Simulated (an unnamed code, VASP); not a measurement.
# C: VASP beside the unnamed code

Aim: how closely do two programs agree when they are given the same cell, functional and k mesh? The cell is a member of a volume series, scaled by 0.985 from a relaxed one, so a pressure remains.

Calculated with the unnamed code; plane waves, with VASP 6.6.1 beside it; zone-centre phonons at LDA.

### Step 1. Starting point

It takes space group Fd-3m (No. 227, cubic). The conventional cell has a = 3.516 Å, b = 3.516 Å, c = 3.516 Å, α = 90.00°, β = 90.00°, γ = 90.00°. C has 4 C at 1.52 Å nearest.

### Step 2. VASP: zone-centre phonons, LDA, volume scaled by 0.985

Second derivatives magnify differences that forces hide, and they need a tight electronic threshold.

Lines of VASP's logs that name or quote its potential files are left out.

The input, INCAR:

```
SYSTEM = C
PREC = Accurate
ENCUT = 600
EDIFF = 1E-08
NELM = 120
ISMEAR = 0
SIGMA = 0.02
LREAL = .FALSE.
ALGO = Normal
GGA = CA
NBANDS = 10
LASPH = .TRUE.
LWAVE = .FALSE.
LCHARG = .FALSE.
KPAR = 4
LEPSILON = .TRUE.
IBRION = 8
NSW = 1
```

The input, POSCAR:

```
C
1.0
    0.0000000000      1.7579902331      1.7579902331
    1.7579902331      0.0000000000      1.7579902331
    1.7579902331      1.7579902331      0.0000000000
C
2
Direct
    0.0000000000      0.0000000000      0.0000000000
    0.2500000000      0.2500000000      0.2500000000
```

The input, KPOINTS:

```
Automatic mesh
0
Gamma
11 11 11
0 0 0
```

The projector-augmented-wave data sets are C (LDA family, release 64).

Started as:

```bash
> mpirun -np 4 vasp_std
```

Numbers of over 12 decimals in the logs are rounded to 6 here.

Log:

```text
[banner, memory and clock lines left out]
running    4 mpi-ranks, on    1 nodes
 distrk:  each k-point on    1 cores,    4 groups
 distr:  one band on    1 cores,    1 groups

 POSCAR found type information on POSCAR C
 POSCAR found :  1 types and       2 ions
 LDA part: xc-table for (Slater(with rela. corr.)+CA(PZ))
 , standard interpolation
 POSCAR, INCAR and KPOINTS ok, starting setup
 FFT: planning ... GRIDC
 FFT: planning ... GRID_SOFT
 FFT: planning ... GRID
 WAVECAR not read
 entering main loop
       N       E                     dE             d eps       ncg     rms          rms(c)
DAV:   1    -0.532978210474E+00   -0.53298E+00   -0.54071E+03  1144   0.894E+02
DAV:   2    -0.207551580262E+02   -0.20222E+02   -0.18989E+02  1516   0.132E+02
DAV:   3    -0.211447821023E+02   -0.38962E+00   -0.38856E+00  1330   0.150E+01
DAV:   4    -0.211456090120E+02   -0.82691E-03   -0.82688E-03  1260   0.792E-01
DAV:   5    -0.211456101492E+02   -0.11373E-05   -0.11373E-05  1276   0.291E-02    0.599E+00
DAV:   6    -0.204791195313E+02    0.66649E+00   -0.38310E-01  1158   0.460E+00    0.347E+00
DAV:   7    -0.202477344823E+02    0.23139E+00   -0.44845E-01  1214   0.499E+00    0.771E-01
DAV:   8    -0.202475712470E+02    0.16324E-03   -0.92588E-03  1188   0.877E-01    0.269E-02
DAV:   9    -0.202475582623E+02    0.12985E-04   -0.35072E-05  1238   0.504E-02    0.195E-02
DAV:  10    -0.202475596099E+02   -0.13476E-05   -0.18051E-06  1244   0.123E-02    0.458E-03
DAV:  11    -0.202475595458E+02    0.64105E-07   -0.59004E-08  1276   0.202E-03    0.705E-04
DAV:  12    -0.202475595345E+02    0.11254E-07   -0.12128E-09   670   0.350E-04    0.155E-04
DAV:  13    -0.202475595323E+02    0.22253E-08   -0.73169E-11   600   0.913E-05
   1 F= -.20247560E+02 E0= -.20247560E+02  d E =-.389083E-16
 Linear response reoptimize wavefunctions to high precision
DAV:   1    -0.202475595318E+02    0.49499E-09   -0.23119E-12   654   0.176E-05
DAV:   2    -0.202475595318E+02    0.70486E-11   -0.42131E-13   582   0.439E-06
 Linear response G [H, r] |phi>, progress :
  Direction:   1
       N       E                     dE             d eps       ncg     rms
RMM:   1    -0.316782330254E+02   -0.31678E+02    0.54793E+00  2595   0.434E+01
RMM:   2    -0.324004952405E+02   -0.72226E+00   -0.10052E+00  1780   0.867E+00
RMM:   3    -0.324115820495E+02   -0.11087E-01   -0.33314E-03  1866   0.518E-01
RMM:   4    -0.324116645621E+02   -0.82513E-04   -0.29467E-05  1958   0.404E-02
RMM:   5    -0.324116649706E+02   -0.40845E-06   -0.39993E-07  1940   0.365E-03
RMM:   6    -0.324116649637E+02    0.68423E-08   -0.28351E-08  1787   0.360E-04
 Linear response G [H, r] |phi>, progress :
  Direction:   2
       N       E                     dE             d eps       ncg     rms
RMM:   1    -0.352773738690E+02   -0.35277E+02   -0.51038E+01  2597   0.415E+01
RMM:   2    -0.329029116155E+02    0.23745E+01   -0.65771E-01  1784   0.732E+00
RMM:   3    -0.329069981294E+02   -0.40865E-02   -0.25506E-03  1867   0.425E-01
RMM:   4    -0.329070184125E+02   -0.20283E-04   -0.20957E-05  1994   0.342E-02
RMM:   5    -0.329070184598E+02   -0.47319E-07   -0.32391E-07  1953   0.292E-03
RMM:   6    -0.329070184478E+02    0.11996E-07   -0.19583E-08  1811   0.288E-04
RMM:   7    -0.329070184431E+02    0.47072E-08    0.97398E-09  1443   0.380E-05
 Linear response G [H, r] |phi>, progress :
  Direction:   3
       N       E                     dE             d eps       ncg     rms
RMM:   1    -0.283752924532E+02   -0.28375E+02   -0.90798E+00  2468   0.406E+01
RMM:   2    -0.224162363452E+02    0.59591E+01   -0.79508E-01  1753   0.786E+00
RMM:   3    -0.224359841584E+02   -0.19748E-01   -0.50532E-03  1880   0.492E-01
RMM:   4    -0.224361939755E+02   -0.20982E-03   -0.11004E-03  1927   0.409E-02
RMM:   5    -0.224361034335E+02    0.90542E-04   -0.12959E-04  1885   0.400E-03
RMM:   6    -0.224360921061E+02    0.11327E-04   -0.14554E-05  1704   0.427E-04
RMM:   7    -0.224360906989E+02    0.14073E-05    0.31778E-06  1297   0.628E-05
RMM:   8    -0.224360913388E+02   -0.63990E-06    0.14284E-06  1217   0.280E-05
RMM:   9    -0.224360913374E+02    0.13168E-08   -0.72622E-09  1081   0.254E-05
 Linear response to external field (no local field effect), progress :
  Direction:   1
       N       E                     dE             d eps       ncg     rms          rms(c)
RMM:   1    -0.173906054953E+00   -0.17391E+00   -0.62911E-01  2457   0.224E+00
RMM:   2    -0.177845059583E+00   -0.39390E-02   -0.10083E-03  1787   0.267E-01
RMM:   3    -0.177849240347E+00   -0.41808E-05   -0.29975E-06  1805   0.112E-02
RMM:   4    -0.177849258090E+00   -0.17743E-07   -0.12394E-08  1766   0.756E-04
RMM:   5    -0.177849258163E+00   -0.73587E-10   -0.84211E-11  1312   0.481E-05
 change of polarisation eV/A/(eV/A) component  1 :     0.356     0.158     0.046
 dielectric tensor                  component  1 :     6.923     2.637     0.767
 Linear response to external field (no local field effect), progress :
  Direction:   2
       N       E                     dE             d eps       ncg     rms          rms(c)
RMM:   1    -0.171158230056E+00   -0.17116E+00   -0.60523E-01  2448   0.225E+00
RMM:   2    -0.175019743983E+00   -0.38615E-02   -0.98687E-04  1792   0.269E-01
RMM:   3    -0.175023830098E+00   -0.40861E-05   -0.31282E-06  1812   0.112E-02
RMM:   4    -0.175023849643E+00   -0.19545E-07   -0.13499E-08  1794   0.805E-04
RMM:   5    -0.175023849702E+00   -0.58593E-10   -0.10923E-10  1328   0.496E-05
 change of polarisation eV/A/(eV/A) component  2 :     0.158     0.350    -0.059
 dielectric tensor                  component  2 :     2.637     6.829    -0.984
 Linear response to external field (no local field effect), progress :
  Direction:   3
       N       E                     dE             d eps       ncg     rms          rms(c)
RMM:   1    -0.881632092537E-01   -0.88163E-01   -0.31228E-01  2412   0.167E+00
RMM:   2    -0.903606783663E-01   -0.21975E-02   -0.50472E-04  1770   0.187E-01
RMM:   3    -0.903627501332E-01   -0.20718E-05   -0.14931E-06  1801   0.821E-03
RMM:   4    -0.903627583668E-01   -0.82336E-08   -0.54098E-09  1760   0.577E-04
 change of polarisation eV/A/(eV/A) component  3 :     0.046    -0.059     0.181
 dielectric tensor                  component  3 :     0.767    -0.984     4.010
 Linear response to external field, progress :
  Direction:   1
       N       E                     dE             d eps       ncg     rms          rms(c)
RMM:   1    -0.144427217281E+00   -0.14443E+00   -0.51572E-01  5511   0.205E+00
RMM:   2    -0.147741871969E+00   -0.33147E-02   -0.83020E-04  3992   0.241E-01    0.681E-01
RMM:   3    -0.145533618961E+00    0.22083E-02   -0.72881E-04  3986   0.209E-01    0.397E-01
RMM:   4    -0.150191118627E+00   -0.46575E-02   -0.10614E-03  3998   0.254E-01    0.328E-02
RMM:   5    -0.150588613126E+00   -0.39749E-03   -0.11423E-05  4083   0.267E-02    0.273E-03
RMM:   6    -0.150601529070E+00   -0.12916E-04   -0.32992E-08  4211   0.163E-03    0.149E-03
RMM:   7    -0.150604728047E+00   -0.31990E-05   -0.50692E-09  4212   0.685E-04    0.100E-04
RMM:   8    -0.150605275612E+00   -0.54756E-06   -0.70498E-11  3355   0.603E-05    0.248E-05
RMM:   9    -0.150605163298E+00    0.11231E-06    0.00000E+00  1759   0.197E-05    0.217E-06
 change of polarisation eV/A/(eV/A) component  1 :     0.285     0.095     0.029
 dielectric tensor                  component  1 :     5.747     1.580     0.486
 Linear response to external field, progress :
  Direction:   2
       N       E                     dE             d eps       ncg     rms          rms(c)
RMM:   1    -0.144402051231E+00   -0.14440E+00   -0.51547E-01  5521   0.205E+00
RMM:   2    -0.147741810369E+00   -0.33398E-02   -0.83462E-04  3991   0.241E-01    0.681E-01
RMM:   3    -0.145534632135E+00    0.22072E-02   -0.73303E-04  3982   0.209E-01    0.397E-01
RMM:   4    -0.150191079987E+00   -0.46564E-02   -0.10660E-03  3996   0.254E-01    0.328E-02
RMM:   5    -0.150588332160E+00   -0.39725E-03   -0.11431E-05  4087   0.267E-02    0.273E-03
RMM:   6    -0.150601384249E+00   -0.13052E-04   -0.33598E-08  4210   0.164E-03    0.148E-03
RMM:   7    -0.150604627870E+00   -0.32436E-05   -0.51060E-09  4209   0.686E-04    0.101E-04
RMM:   8    -0.150605165616E+00   -0.53775E-06   -0.73208E-11  3379   0.616E-05    0.249E-05
RMM:   9    -0.150605056181E+00    0.10944E-06    0.00000E+00  1772   0.193E-05    0.213E-06
 change of polarisation eV/A/(eV/A) component  2 :     0.078     0.285    -0.006
 dielectric tensor                  component  2 :     1.291     5.747    -0.097
 Linear response to external field, progress :
  Direction:   3
       N       E                     dE             d eps       ncg     rms          rms(c)
RMM:   1    -0.144398232684E+00   -0.14440E+00   -0.51543E-01  5521   0.205E+00
RMM:   2    -0.147741814505E+00   -0.33436E-02   -0.83514E-04  3992   0.241E-01    0.681E-01
RMM:   3    -0.145534666439E+00    0.22071E-02   -0.73094E-04  3984   0.209E-01    0.397E-01
RMM:   4    -0.150191167905E+00   -0.46565E-02   -0.10634E-03  3997   0.254E-01    0.328E-02
RMM:   5    -0.150588314000E+00   -0.39715E-03   -0.11415E-05  4091   0.267E-02    0.273E-03
RMM:   6    -0.150601385230E+00   -0.13071E-04   -0.33249E-08  4212   0.163E-03    0.149E-03
RMM:   7    -0.150604627482E+00   -0.32423E-05   -0.50837E-09  4210   0.685E-04    0.100E-04
RMM:   8    -0.150605167353E+00   -0.53987E-06   -0.68952E-11  3371   0.609E-05    0.248E-05
RMM:   9    -0.150605056325E+00    0.11103E-06    0.00000E+00  1774   0.195E-05    0.214E-06
 change of polarisation eV/A/(eV/A) component  3 :     0.012     0.060     0.285
 dielectric tensor                  component  3 :     0.193     1.001     5.747
 Linear response DOF=           1
 Linear response progress:
  Degree of freedom:   1/  1
       N       E                     dE             d eps       ncg     rms          rms(c)
RMM:   1    -0.120681406840E+00   -0.12068E+00   -0.23265E-02 10255   0.208E+00
RMM:   2    -0.111108919279E+00    0.95725E-02   -0.41340E-03  6582   0.398E-01    0.193E-01
RMM:   3    -0.111102512677E+00    0.64066E-05   -0.42980E-04  6531   0.116E-01    0.105E-01
RMM:   4    -0.111915532867E+00   -0.81302E-03   -0.38633E-04  6443   0.120E-01    0.134E-02
RMM:   5    -0.111864013795E+00    0.51519E-04   -0.30600E-05  7011   0.140E-02    0.102E-03
RMM:   6    -0.111861640995E+00    0.23728E-05   -0.36668E-06  7001   0.818E-04    0.443E-04
RMM:   7    -0.111858841506E+00    0.27995E-05   -0.10301E-06  7149   0.340E-04    0.669E-05
RMM:   8    -0.111858719387E+00    0.12212E-06   -0.32830E-09  7162   0.397E-05    0.105E-05
RMM:   9    -0.111858586918E+00    0.13247E-06    0.34477E-08  7369   0.138E-05    0.140E-06
RMM:  10    -0.111858589210E+00   -0.22922E-08   -0.20537E-08  5959   0.140E-06    0.176E-07
 first order change of Fermi-energy   0.64414E-04
 force on displaced ion       1 direction 1 : -39.906  -0.000  -0.000
 Born effective charge ion    1 direction 1 :  -0.000   0.000   0.000
 Born effective charges drift removed
 Linear response finished
```

Parts of OUTCAR (step 2):

```text
ion  position               nearest neighbor table
   1  0.000  0.000  0.000-   2 1.52   2 1.52   2 1.52   2 1.52
   2  0.250  0.250  0.250-   1 1.52   1 1.52   1 1.52   1 1.52

  LATTYP: Found a face centered cubic cell.
 ALAT       =     3.5159804662

 Subroutine GETGRP returns: Found 48 space group operations
 (whereof 24 operations were pure point group operations)

The static configuration has the point symmetry T_d .
 The point group associated with its full space group is O_h .

 Found     56 irreducible k-points:

   k-points           NKPTS =     56   k-points in BZ     NKDIM =     56   number of bands    NBANDS=     10

   dimension x,y,z NGX =    20 NGY =   20 NGZ =   20
   dimension x,y,z NGXF=    40 NGYF=   40 NGZF=   40

   ENCUT  =  600.0 eV  44.10 Ry    6.64 a.u.   4.97  4.97  4.97*2*pi/ulx,y,z

   NELECT =       8.0000    total number of electrons

 k-points in reciprocal lattice and weights: Automatic mesh
   0.00000000  0.00000000  0.00000000       0.001
   0.09090909  0.00000000  0.00000000       0.006
   0.18181818  0.00000000  0.00000000       0.006
   0.27272727  0.00000000  0.00000000       0.006
   0.36363636  0.00000000  0.00000000       0.006
   0.45454545  0.00000000  0.00000000       0.006
   0.09090909  0.09090909  0.00000000       0.005
   0.18181818  0.09090909  0.00000000       0.018
   0.27272727  0.09090909  0.00000000       0.018
[...]
-0.36363636  0.45454545  0.18181818       0.018
  -0.27272727  0.45454545  0.18181818       0.018

 average (electrostatic) potential at core
       1 -48.8752       2 -48.8752

  Total        0.4955352      0.4955352      0.4955352      0.0000000      0.0000000      0.0000000
  in kB       73.0643779     73.0643779     73.0643779      0.0000000      0.0000000      0.0000000
  external PRESSURE =      73.0643779 kB  Pullay stress =       0.0000000 kB

  energy-cutoff  :      600.00
  volume of cell :       10.87
      direct lattice vectors                 reciprocal lattice vectors
     0.000000000  1.757990233  1.757990233    -0.284415687  0.284415687  0.284415687
     1.757990233  0.000000000  1.757990233     0.284415687 -0.284415687  0.284415687
     1.757990233  1.757990233  0.000000000     0.284415687  0.284415687 -0.284415687

 POSITION                                       TOTAL-FORCE (eV/Angst)
 -----------------------------------------------------------------------------------
      0.00000      0.00000      0.00000         0.000000      0.000000      0.000000
      0.87900      0.87900      0.87900        -0.000000     -0.000000     -0.000000
 -----------------------------------------------------------------------------------
    total drift:                                0.000000      0.000000      0.000000

 MACROSCOPIC STATIC DIELECTRIC TENSOR (including local field effects in DFT)
 ------------------------------------------------------
           5.746714    -0.000000    -0.000000
          -0.000000     5.746714     0.000000
          -0.000000    -0.000000     5.746714
 ------------------------------------------------------

 PIEZOELECTRIC TENSOR (including local field effects)  for field in x, y, z        (C/m^2)
          XX          YY          ZZ          XY          YZ          ZX
  --------------------------------------------------------------------------------
  x     0.00000     0.00000     0.00000     0.00000     0.00000     0.00000
  y     0.00000    -0.00000     0.00000     0.00000     0.00000     0.00000
  z     0.00000     0.00000     0.00000     0.00000     0.00000     0.00000

 BORN EFFECTIVE CHARGES (including local field effects) (in |e|, cummulative output)
 ---------------------------------------------------------------------------------
 ion    1
    1    -0.00000     0.00000     0.00000
    2     0.00000    -0.00000    -0.00000
    3     0.00000     0.00000    -0.00000
 ion    2
    1     0.00000    -0.00000    -0.00000
    2     0.00000     0.00000     0.00000
    3    -0.00000     0.00000     0.00000

 Eigenvectors and eigenvalues of the dynamical matrix
 ----------------------------------------------------

   1 f  =   40.299316 THz   253.208070 2PiTHz 1344.240485 cm-1   166.664504 meV
             X         Y         Z           dx          dy          dz
      0.000000  0.000000  0.000000     0.707107    0.000000    0.000000
      0.878995  0.878995  0.878995    -0.707107    0.000000    0.000000

   2 f  =   40.299316 THz   253.208070 2PiTHz 1344.240485 cm-1   166.664504 meV
             X         Y         Z           dx          dy          dz
      0.000000  0.000000  0.000000     0.000000   -0.642971    0.294259
      0.878995  0.878995  0.878995     0.000000    0.642971   -0.294259

   3 f  =   40.299316 THz   253.208070 2PiTHz 1344.240485 cm-1   166.664504 meV
             X         Y         Z           dx          dy          dz
      0.000000  0.000000  0.000000     0.000000   -0.294259   -0.642971
      0.878995  0.878995  0.878995     0.000000    0.294259    0.642971

   4 f  =    0.000000 THz     0.000001 2PiTHz    0.000003 cm-1     0.000000 meV
             X         Y         Z           dx          dy          dz
      0.000000  0.000000  0.000000     0.000000    0.223919   -0.670716
      0.878995  0.878995  0.878995     0.000000    0.223919   -0.670716

   5 f  =    0.000000 THz     0.000000 2PiTHz    0.000000 cm-1     0.000000 meV
             X         Y         Z           dx          dy          dz
      0.000000  0.000000  0.000000     0.707107    0.000000    0.000000
      0.878995  0.878995  0.878995     0.707107    0.000000    0.000000

   6 f/i=    0.000001 THz     0.000003 2PiTHz    0.000017 cm-1     0.000002 meV
             X         Y         Z           dx          dy          dz
      0.000000  0.000000  0.000000     0.000000    0.670716    0.223919
      0.878995  0.878995  0.878995     0.000000    0.670716    0.223919

 MACROSCOPIC STATIC DIELECTRIC TENSOR IONIC CONTRIBUTION
 ------------------------------------------------------
           0.000000    -0.000000    -0.000000
          -0.000000     0.000000     0.000000
          -0.000000     0.000000     0.000000
 ------------------------------------------------------

 ELASTIC MODULI CONTR FROM IONIC RELAXATION (kBar)
 Direction    XX          YY          ZZ          XY          YZ          ZX
 --------------------------------------------------------------------------------
 XX          -0.0000     -0.0000     -0.0000     -0.0000     -0.0000      0.0000
 YY          -0.0000     -0.0000     -0.0000     -0.0000     -0.0000     -0.0000
 ZZ          -0.0000     -0.0000     -0.0000     -0.0000     -0.0000      0.0000
 XY          -0.0000     -0.0000     -0.0000    -92.4347      0.0000      0.0000
 YZ          -0.0000     -0.0000     -0.0000      0.0000    -92.4347      0.0000
 ZX           0.0000     -0.0000      0.0000      0.0000      0.0000    -92.4347
 --------------------------------------------------------------------------------

 PIEZOELECTRIC TENSOR IONIC CONTR  for field in x, y, z        (C/m^2)
          XX          YY          ZZ          XY          YZ          ZX
  --------------------------------------------------------------------------------
  x    -0.00000    -0.00000    -0.00000     0.00000    -0.00000     0.00000
  y     0.00000    -0.00000     0.00000    -0.00000     0.00000    -0.00000
  z    -0.00000    -0.00000    -0.00000    -0.00000     0.00000     0.00000
```

CONTCAR:

```
C
   1.00000000000000
     0.0000000000000000    1.7579902330999999    1.7579902330999999
     1.7579902330999999    0.0000000000000000    1.7579902330999999
     1.7579902330999999    1.7579902330999999    0.0000000000000000
  C
     2
Direct
     0.0000000000000000    0.0000000000000000    0.0000000000000000
     0.2500000000000000    0.2500000000000000    0.2500000000000000
```

[end of part 1 of 2]

[Lines on the potential files, build, host, timing and source positions are cut from VASP's logs without a mark.]

[Logs are printed without paths, hosts, clocks, repeated set-up lines and the standing remarks that a program may print on its own settings, such as how far it seeks lower states.]

[Hosts, paths, dates, database ids (printed as entryN), source tags and the programs' standing remarks are cut or masked in the printed files.]
